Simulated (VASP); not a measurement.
These are TPSS meta-GGA, VASP's PBE PAW potentials (set 64) (plane waves; VASP 6.6.1) values and carry that method's errors.

Input for VASP

KPOINTS:
```
kpoints
0
gamma
16 16 16
0 0 0
```

INCAR:
```
# general
SYSTEM  = Ir
PREC    = Accurate
ENCUT   = 520
LREAL   = .False.   # projection in real space or not
LASPH   = .True.

# electronic loop
EDIFF   = 1E-7   # SCF stop (eV)
NELM    = 100   # most electronic steps
ALGO    = Normal
LMAXMIX = 6   # l cut-off of mixed one-centre charges
LMIXTAU = .True.

# smearing
ISMEAR  = 1   # Methfessel-Paxton
SIGMA   = 0.1   # width (eV)

# functional
METAGGA = TPSS

# ions
ISIF    = 2

# output
LWAVE   = .False.
LCHARG  = .False.
```

File POSCAR:
```
Ir
1
    0.0000000000     1.9655294411     1.9655294411
    1.9655294411     0.0000000000     1.9655294411
    1.9655294411     1.9655294411     0.0000000000
Ir
1
Direct
  0.0000000000   0.0000000000   0.0000000000
```

POTCAR, in this order: Ir (PBE.64 set). Program: vasp_std.

The resulting files:

### OSZICAR
```
       N       E                     dE             d eps       ncg     rms          rms(c)
DAV:   1     0.681570060722E+02    0.68157E+02   -0.47828E+03  2344   0.115E+03
DAV:   2    -0.189880770963E+01   -0.70056E+02   -0.68381E+02  2368   0.301E+02
DAV:   3    -0.314452949929E+01   -0.12457E+01   -0.12388E+01  3736   0.576E+01
DAV:   4    -0.314992872290E+01   -0.53992E-02   -0.53982E-02  3488   0.301E+00
DAV:   5    -0.314994386204E+01   -0.15139E-04   -0.15139E-04  3632   0.150E-01    0.127E+01
DAV:   6    -0.983744181792E+01   -0.66875E+01   -0.67070E+00  2320   0.354E+01    0.702E+00
DAV:   7    -0.923583305056E+01    0.60161E+00   -0.32041E+00  2800   0.238E+01    0.183E+00
DAV:   8    -0.955739978072E+01   -0.32157E+00   -0.17160E-01  2472   0.647E+00    0.559E-01
DAV:   9    -0.955399629757E+01    0.34035E-02   -0.49840E-03  3416   0.853E-01    0.246E-01
DAV:  10    -0.955531017627E+01   -0.13139E-02   -0.16517E-02  2912   0.196E+00    0.187E-01
DAV:  11    -0.955601941175E+01   -0.70924E-03   -0.16006E-03  2464   0.641E-01    0.615E-02
DAV:  12    -0.955622519833E+01   -0.20579E-03   -0.51614E-04  2944   0.301E-01    0.628E-03
DAV:  13    -0.955623161134E+01   -0.64130E-05   -0.42724E-06  2568   0.355E-02    0.196E-03
DAV:  14    -0.955623160686E+01    0.44743E-08   -0.72587E-07  2968   0.152E-02
   1 F= -.95562316E+01 E0= -.95560398E+01  d E =-.575464E-03
```

### OUTCAR
```
------------------------ aborting loop because EDIFF is reached ----------------------------------------
  FORCE on cell =-STRESS in cart. coord.  units (eV):
  Direction    XX          YY          ZZ          XY          YZ          ZX
  --------------------------------------------------------------------------------------
  Total       -1.7256766     -1.7256766     -1.7256766     -0.0000000     -0.0000000     -0.0000000
  in kB     -182.0544710   -182.0544710   -182.0544710     -0.0000000     -0.0000000     -0.0000000
  external PRESSURE =    -182.0544710 kB  Pullay stress =       0.0000000 kB
  volume of cell :       15.19
      direct lattice vectors                 reciprocal lattice vectors
     0.000000000  1.965529441  1.965529441    -0.254384386  0.254384386  0.254384386
     1.965529441  0.000000000  1.965529441     0.254384386 -0.254384386  0.254384386
     1.965529441  1.965529441  0.000000000     0.254384386  0.254384386 -0.254384386
 POSITION                                       TOTAL-FORCE (eV/Angst)
 -----------------------------------------------------------------------------------
      0.00000      0.00000      0.00000         0.000000      0.000000      0.000000
 -----------------------------------------------------------------------------------
    total drift:                               -0.000000      0.000000      0.000000
  FREE ENERGIE OF THE ION-ELECTRON SYSTEM (eV)
  ---------------------------------------------------
  free  energy   TOTEN  =        -9.5562316069 eV

  energy  without entropy=       -9.5556561429  energy(sigma->0) =       -9.55603979
```
(Selected blocks of OUTCAR.)

The compound is Ir in the fcc structure. This cell is one point of a volume scan, at 1.06 of the reference volume.
